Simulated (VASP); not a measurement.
Given:

```
EuO
1.0
    0.00000     2.40490     2.40490
    2.40490     0.00000     2.40490
    2.40490     2.40490     0.00000
Eu O
1 1
Direct
  0.00000   0.00000   0.00000
  0.50000   0.50000   0.50000
```

The numbers are results of SCAN meta-GGA, VASP's PBE PAW potentials (set 64) (plane waves; VASP), not measurements. Settings: 520 eV cut-off, 9×9×9 Γ-centred mesh, Gaussian smearing of 0.050 eV, potentials Eu_2 O.

The 4f electrons are frozen in the core of the lanthanide potential, so 4f levels, which can set the real gap, and their magnetism are missing.

Question: Estimate the energy per atom (σ→0), pressure.

Answer: 
```
Property                        Result
---------------------  ---------------
energy per atom (σ→0)  -27718 meV/atom
pressure                      9.53 GPa
```

Only differences to runs with the same potentials and settings are physical.

The compound is EuO in the rock salt structure. This cell is one point of a volume scan, at 0.94 of the reference volume.
